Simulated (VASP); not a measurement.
# A VASP 6.6.1 single-point calculation on TiO$_{2}$

INCAR

```
NBANDS = 19
NSW = 0
ENCUT = 520
LREAL = .FALSE.
SIGMA = 0.02
LASPH = .TRUE.
LCHARG = .FALSE.
IBRION = -1
ISMEAR = -5
GGA = PE
EDIFF = 1E-7
LWAVE = .FALSE.
NELM = 55
ISIF = 2
PREC = Accurate
```

KPOINTS

```
KPOINTS created by Atomic Simulation Environment
0
Gamma
1 1 2
0 0 0
```

POSCAR

```
Ti O
 1.0000000000000000
     0.0000000000000000    2.3968272536098962    2.3968272536098962
     2.3968272536098962   -0.0000000000000000    2.3968272536098962
     2.3968272536098962    2.3968272536098962    0.0000000000000000
 Ti  O
   1   2
Cartesian
 -0.0000000000000000 -0.0000000000000000 -0.0000000000000000
  1.1984136268049479  1.1984136268049479  1.1984136268049479
  3.5952408804148437  3.5952408804148437  3.5952408804148437
```

The recommended PBE PAW datasets give the neutral cell 24 valence electrons.

Command

```
mpirun -np 1 vasp_std
```

Standard output (part)

```
POSCAR found type information on POSCAR TiO
 POSCAR found :  2 types and       3 ions
 LDA part: xc-table for (Slater+PW92), standard interpolation
|     Your reciprocal lattice and k-lattice belong to different lattice       |
|     classes:                                                                |
|        The reciprocal lattice is body-centered cubic,                       |
|        whereas your k-lattice is rhombohedral (trigonal).                   |
|     Results are often still useful ...                                      |
|     EEEEEEE  RRRRRR   RRRRRR   OOOOOOO  RRRRRR      ###     ###     ###     |
|     E        R     R  R     R  O     O  R     R     ###     ###     ###     |
|     E        R     R  R     R  O     O  R     R     ###     ###     ###     |
|     EEEEE    RRRRRR   RRRRRR   O     O  RRRRRR       #       #       #      |
|     E        R    R   R    R   O     O  R    R      ###     ###     ###     |
|     EEEEEEE  R     R  R     R  OOOOOOO  R     R     ###     ###     ###     |
|     IBZKPT: tetrahedron method fails for NKPT<4. NKPT = 2                   |
|       ---->  I REFUSE TO CONTINUE WITH THIS SICK JOB ... BYE!!! <----       |
```

VASP stopped before the first electronic step.

Problem. Why shouldn't this run be trusted?

Solution. Tetrahedra on too few k points. VASP stopped before the first electronic step.

The VASP run behind this (3 atoms in its input) lasted 0.8 s of wall time on one MPI rank of Intel Xeon Platinum 8488C. The host was shared with other jobs.
